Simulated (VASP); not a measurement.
# LuSe (Pm-3m) in VASP: further runs, part 2 of 2

VASP 6.6.1.

### 3 Single point, PBE (21.67 Å³/atom)

This run uses another cell than the first one, of 21.67 Å³/atom.

Contents of INCAR:

```
SYSTEM = LuSe
PREC = Accurate ; ENCUT = 600
EDIFF = 1E-6 ; ISMEAR = 0
SIGMA = 0.05 ; LREAL = .FALSE.
LASPH = .TRUE. ; NELM = 120
ALGO = Normal ; ISIF = 2
LWAVE = .FALSE. ; LCHARG = .TRUE.
GGA = PE ; LELF = .TRUE.
LVHAR = .TRUE. ; NBANDS = 22
GGA_COMPAT = .FALSE.
```

Contents of KPOINTS:

```
Automatic mesh
0
G
  10 10 10
  0 0 0
```

Contents of POSCAR:

```
LuSe
1.0
    3.5124388333      0.0000000000      0.0000000000
    0.0000000000      3.5124388333      0.0000000000
    0.0000000000      0.0000000000      3.5124388333
Lu Se
1 1
Direct
    0.0000000000      0.0000000000      0.0000000000
    0.5000000000      0.5000000000      0.5000000000
```

Potentials or basis: VASP PAW PBE potentials, release 64 (Lu, Se).

Run with:

```bash
$ cat potpaw_PBE.64/Lu/POTCAR potpaw_PBE.64/Se/POTCAR > POTCAR
$ mpirun -np 1 vasp_std > vasp.out
```

OUTCAR:

```text
SYSTEM = LuSe
   PREC = Accurate
   ENCUT = 600
   EDIFF = 1E-6
   ISMEAR = 0
   LREAL = .FALSE.
   LASPH = .TRUE.
   NELM = 120
   ISIF = 2
   GGA = PE

 ion  position               nearest neighbor table
   1  0.000  0.000  0.000-   2 3.04   2 3.04   2 3.04   2 3.04   2 3.04   2 3.04   2 3.04   2 3.04

   2  0.500  0.500  0.500-   1 3.04   1 3.04   1 3.04   1 3.04   1 3.04   1 3.04   1 3.04   1 3.04

  LATTYP: Found a simple cubic cell.
 ALAT       =     3.5124388333

  Lattice vectors:

 A1 = (   3.5124388333,   0.0000000000,   0.0000000000)
 A2 = (   0.0000000000,   3.5124388333,   0.0000000000)
 A3 = (   0.0000000000,   0.0000000000,   3.5124388333)

Analysis of symmetry for initial positions (statically):
=====================================================================
 Subroutine PRICEL returns:
 Original cell was already a primitive cell.

 Routine SETGRP: Setting up the symmetry group for a
 simple cubic supercell.

 Subroutine GETGRP returns: Found 48 space group operations
 (whereof 48 operations were pure point group operations)
 out of a pool of 48 trial point group operations.

The static configuration has the point symmetry O_h .

Analysis of symmetry for dynamics (positions and initial velocities):
=====================================================================
 Subroutine PRICEL returns:
 Original cell was already a primitive cell.

 Routine SETGRP: Setting up the symmetry group for a
 simple cubic supercell.

 Subroutine GETGRP returns: Found 48 space group operations
 (whereof 48 operations were pure point group operations)
 out of a pool of 48 trial point group operations.

The dynamic configuration has the point symmetry O_h .

 Subroutine INISYM returns: Found 48 space group operations
 (whereof 48 operations are pure point group operations),
 and found     1 'primitive' translations

----------------------------------------------------------------------------------------
[... 109 lines left out ...]
   EFERMI_NEDOS =   21; number of points for ismear=-14 and -15
   IALGO  =     38    algorithm
   IMIX   =      4    mixing-type and parameters
     AMIX     =   0.40;   BMIX     =  1.00
     AMIX_MAG =   1.60;   BMIX_MAG =  1.00
  volume/ion in A,a.u.               =      21.67       146.22
  Fermi-wavevector in a.u.,A,eV,Ry     =   1.464154  2.766849 29.167430  2.143746
  Thomas-Fermi vector in A             =   2.580163
   LORBIT       =      0    0 simple, 1 ext, 2 COOP (PROOUT), +10 PAW based schemes
   GGA     = PE    functional components
   LHFCALC =     F    Hartree Fock is set to
   AEXX    =    0.0000 exact exchange contribution
   IVDW    =     0    specifies the selected vdW correction
   LEPSILON=     F    determine dielectric tensor
   LRPA    =     F    only Hartree local field effects (RPA)
 non-spin polarized calculation
 Gauss-broadening in eV      SIGMA  =   0.05
  energy-cutoff  :      600.00
  volume of cell :       43.33
 maximum number of plane-waves:      1472
   NGX = 15   NGY = 15   NGZ = 15

 number of electron      31.0000002 magnetization

 Free energy of the ion-electron system (eV)
  ---------------------------------------------------
  ext. energy  EPLUGINS =         0.00000000
  ---------------------------------------------------
  free energy    TOTEN  =       -10.59388864 eV

  energy without entropy =      -10.59132758  energy(sigma->0) =      -10.59260811

 E-fermi :   5.3483     XC(G=0): -11.2049

 val. band max:        5.3439327077   @ k =   0.4000   0.2000   0.0000
 cond. band min:       5.3720117429   @ k =   0.4000   0.1000   0.1000
 fundamental gap:      0.0280790352
 Fermi energy:         5.3482962547

 k-point     1 :       0.0000    0.0000    0.0000
  band No.  band energies     occupation
      1     -51.5915      2.00000
      2     -22.1804      2.00000
      3     -22.1804      2.00000
      4     -22.1804      2.00000
      5      -9.6825      2.00000
      6      -0.3282      2.00000
[... 589 lines left out ...]
     21      10.6189      0.00000
     22      12.3589      0.00000

 [... further k-points ...]

------------------------ aborting loop because EDIFF is reached ----------------------------------------

  FORCE on cell =-STRESS in cart. coord.  units (eV):
  Direction    XX          YY          ZZ          XY          YZ          ZX
  --------------------------------------------------------------------------------------
  -------------------------------------------------------------------------------------
  Total       -0.3668316     -0.3668316     -0.3668316     -0.0000000      0.0000000     -0.0000000
  in kB      -13.5628501    -13.5628501    -13.5628501     -0.0000000      0.0000000     -0.0000000
  external PRESSURE =     -13.5628501 kB  Pullay stress =       0.0000000 kB

 VOLUME and BASIS-vectors are now :
 -----------------------------------------------------------------------------
  energy-cutoff  :      600.00
  volume of cell :       43.33
      direct lattice vectors                 reciprocal lattice vectors
     3.512438833  0.000000000  0.000000000     0.284702467  0.000000000  0.000000000
     0.000000000  3.512438833  0.000000000     0.000000000  0.284702467  0.000000000
     0.000000000  0.000000000  3.512438833     0.000000000  0.000000000  0.284702467

 POSITION                                       TOTAL-FORCE (eV/Angst)
 -----------------------------------------------------------------------------------
      0.00000      0.00000      0.00000         0.000000      0.000000      0.000000
      1.75622      1.75622      1.75622         0.000000      0.000000      0.000000
 -----------------------------------------------------------------------------------
    total drift:                               -0.000000     -0.000000     -0.000000

  FREE ENERGIE OF THE ION-ELECTRON SYSTEM (eV)
  ---------------------------------------------------
  free  energy   TOTEN  =       -10.5938886361 eV

  energy  without entropy=      -10.5913275843  energy(sigma->0) =      -10.59260811
```

It took 47 s on 1 thread of Intel Xeon 8481C, shared host; peak memory 0.22 GiB.

What came out:

| Property | Result |
| --- | --- |
| Free energy | -10.5939 eV |
| Pressure | -1.4 GPa |
| Band gap on the k mesh | zero (an odd number of electrons rules out a gap without spin polarisation) |

Caveat: spin-orbit coupling is left out, which moves the levels of the heavy elements; an odd number of electrons without spin polarisation forces a metal; a magnetic or distorted state may lie lower.

### 4 Single point, PBE (20.39 Å³/atom)

This run uses another cell than the first one, of 20.39 Å³/atom.

Contents of INCAR:

```
PREC = Accurate ; ENCUT = 600
EDIFF = 1E-6 ; ISMEAR = 0
SIGMA = 0.05 ; LREAL = False
LASPH = True ; NELM = 120
ALGO = Normal ; ISIF = 2
LWAVE = False ; LCHARG = True
GGA = PE ; LELF = True
LVHAR = True ; NBANDS = 22
GGA_COMPAT = False
```

Contents of KPOINTS:

```
Automatic mesh
0
Gamma
  10 10 10
```

Contents of POSCAR:

```
LuSe
1.0
    3.4421711248      0.0000000000      0.0000000000
    0.0000000000      3.4421711248      0.0000000000
    0.0000000000      0.0000000000      3.4421711248
Lu Se
1 1
Direct
    0.0000000000      0.0000000000      0.0000000000
    0.5000000000      0.5000000000      0.5000000000
```

Potentials or basis: VASP PAW PBE potentials, release 64 (Lu, Se).

Run with:

```bash
$ cat potpaw_PBE.64/Lu/POTCAR potpaw_PBE.64/Se/POTCAR > POTCAR
$ mpirun -np 1 vasp_std > vasp.out
```

OUTCAR:

```text
PREC = Accurate
   ENCUT = 600
   EDIFF = 1E-6
   ISMEAR = 0
   LREAL = False
   LASPH = True
   NELM = 120
   ISIF = 2
   GGA = PE

 ion  position               nearest neighbor table
   1  0.000  0.000  0.000-   2 2.98   2 2.98   2 2.98   2 2.98   2 2.98   2 2.98   2 2.98   2 2.98

   2  0.500  0.500  0.500-   1 2.98   1 2.98   1 2.98   1 2.98   1 2.98   1 2.98   1 2.98   1 2.98

  LATTYP: Found a simple cubic cell.
 ALAT       =     3.4421711248

  Lattice vectors:

 A1 = (   3.4421711248,   0.0000000000,   0.0000000000)
 A2 = (   0.0000000000,   3.4421711248,   0.0000000000)
 A3 = (   0.0000000000,   0.0000000000,   3.4421711248)

Analysis of symmetry for initial positions (statically):
=====================================================================
 Subroutine PRICEL returns:
 Original cell was already a primitive cell.

 Routine SETGRP: Setting up the symmetry group for a
 simple cubic supercell.

 Subroutine GETGRP returns: Found 48 space group operations
 (whereof 48 operations were pure point group operations)
 out of a pool of 48 trial point group operations.

The static configuration has the point symmetry O_h .

Analysis of symmetry for dynamics (positions and initial velocities):
[... 157 lines left out ...]

  energy without entropy =      -10.57215827  energy(sigma->0) =      -10.57344277

 E-fermi :   5.7496     XC(G=0): -11.5153

 val. band max:        5.7097431540   @ k =   0.5000   0.1000   0.0000
 cond. band min:       5.7498763751   @ k =   0.4000   0.2000   0.0000
 fundamental gap:      0.0401332211
 Fermi energy:         5.7496153797

 k-point     1 :       0.0000    0.0000    0.0000
  band No.  band energies     occupation
      1     -50.9835      2.00000
      2     -21.5731      2.00000
      3     -21.5731      2.00000
      4     -21.5731      2.00000
      5      -9.5451      2.00000
      6       0.2434      2.00000
[... 589 lines left out ...]
     21      11.5204      0.00000
     22      12.9280      0.00000

 [... further k-points ...]

------------------------ aborting loop because EDIFF is reached ----------------------------------------

  FORCE on cell =-STRESS in cart. coord.  units (eV):
  Direction    XX          YY          ZZ          XY          YZ          ZX
  --------------------------------------------------------------------------------------
  -------------------------------------------------------------------------------------
  Total        1.0223983      1.0223983      1.0223983      0.0000000      0.0000000      0.0000000
  in kB       40.1636660     40.1636660     40.1636660      0.0000000      0.0000000      0.0000000
  external PRESSURE =      40.1636660 kB  Pullay stress =       0.0000000 kB

 VOLUME and BASIS-vectors are now :
 -----------------------------------------------------------------------------
  energy-cutoff  :      600.00
  volume of cell :       40.78
      direct lattice vectors                 reciprocal lattice vectors
     3.442171125  0.000000000  0.000000000     0.290514319  0.000000000  0.000000000
     0.000000000  3.442171125  0.000000000     0.000000000  0.290514319  0.000000000
     0.000000000  0.000000000  3.442171125     0.000000000  0.000000000  0.290514319

 POSITION                                       TOTAL-FORCE (eV/Angst)
 -----------------------------------------------------------------------------------
      0.00000      0.00000      0.00000         0.000000      0.000000      0.000000
      1.72109      1.72109      1.72109         0.000000      0.000000      0.000000
 -----------------------------------------------------------------------------------
    total drift:                               -0.000000     -0.000000     -0.000000

  FREE ENERGIE OF THE ION-ELECTRON SYSTEM (eV)
  ---------------------------------------------------
  free  energy   TOTEN  =       -10.5747272651 eV

  energy  without entropy=      -10.5721582697  energy(sigma->0) =      -10.57344277
```

Wall time 58 s (1 thread of Intel Xeon 8481C, shared host); peak memory 0.22 GiB.

What came out:

* Free energy: -10.5747 eV
* Pressure: 4.0 GPa
* Band gap on the k mesh: zero (an odd number of electrons rules out a gap without spin polarisation)

Levels at points of the mesh, in eV from the Fermi level:
```csv
k point,band 14,band 15,band 16,band 17,band 18,band 19
"(0.00, 0.00, 0.00)",-2.05,-2.05,-1.33,-1.33,0.68,4.08
"(0.50, 0.00, 0.00)",-2.78,-2.78,-0.11,4.40,4.65,4.84
"(0.50, 0.50, 0.00)",-5.05,-1.84,-1.05,1.84,1.84,1.89
"(0.50, 0.50, 0.50)",-5.44,-5.42,3.00,3.00,3.00,6.40
```

Caveat: the cell stands under pressure; spin-orbit coupling is left out, which moves the levels of the heavy elements; an odd number of electrons without spin polarisation forces a metal; a magnetic or distorted state may lie lower.

### 5 Overview

```tsv
cell	gap on the mesh (eV)	pressure (GPa)
a = 3.489 Å, 2 atoms	none	0.2
a = 3.512 Å, 2 atoms	none	-1.4
a = 3.442 Å, 2 atoms	none	4.0
```

Alike in all rows: task single point; level PBE; potentials or basis VASP PAW PBE potentials, release 64 (Lu, Se); no spin polarisation; k mesh 10 × 10 × 10; cutoff (eV) 600; smearing gaussian 0.05 eV.

Caveats: spin-orbit coupling is left out, which moves the levels of the heavy elements; an odd number of electrons without spin polarisation forces a metal; a magnetic or distorted state may lie lower; the cell stands under pressure (at least some runs).

Absolute energies hang on the potentials; compare differences alone.

The gap in the log of VASP goes by the Fermi energy; the results here count the filled bands.